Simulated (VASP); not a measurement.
SnPt3, 4 atoms in the cell. The structure is cubic, space group Pm-3m (No. 221). Conventional cell: a = 3.941 Å, b = 3.941 Å, c = 3.941 Å, α = 90.00°, β = 90.00°, γ = 90.00°. Sn (site symmetry m-3m) has 12 Pt at 2.79 Å as nearest neighbours. Pt (site symmetry 4/mmm) has 4 Sn at 2.79 Å and 8 Pt at 2.79 Å as nearest neighbours. The cell was built by a generator and needn't be a form met in nature.

| Property | Result |
| --- | --- |
| Program | VASP 6.6.1 |
| Task | single point |
| Functional | PBE |
| Potentials or basis | VASP PAW PBE potentials, release 64 (Sn_d, Pt) |
| Cutoff | 520 eV |
| k mesh | 7 × 7 × 7 |
| Occupations | methfessel-paxton, width 0.016 eV |
| Spin | no spin polarisation |
| Dipole correction | no |
| Further INCAR settings | ALGO = Normal; EDIFF = 1e-07; NBANDS = 30 |

Potentials or basis: VASP PAW PBE potentials, release 64 (Sn_d, Pt).

Command:

```bash
$ cat potpaw_PBE.64/Sn_d/POTCAR potpaw_PBE.64/Pt/POTCAR > POTCAR
$ mpirun -np 1 vasp_std > vasp.out
```

Hardware: 1 thread of AMD EPYC 9R45 (Zen 5), with other jobs on the host.

How long does it take, and how much memory?

It took 19 s on 1 thread of AMD EPYC 9R45 (Zen 5), on a shared host, peak memory 0.15 GiB. Counts: scf iterations 13, k points 20.
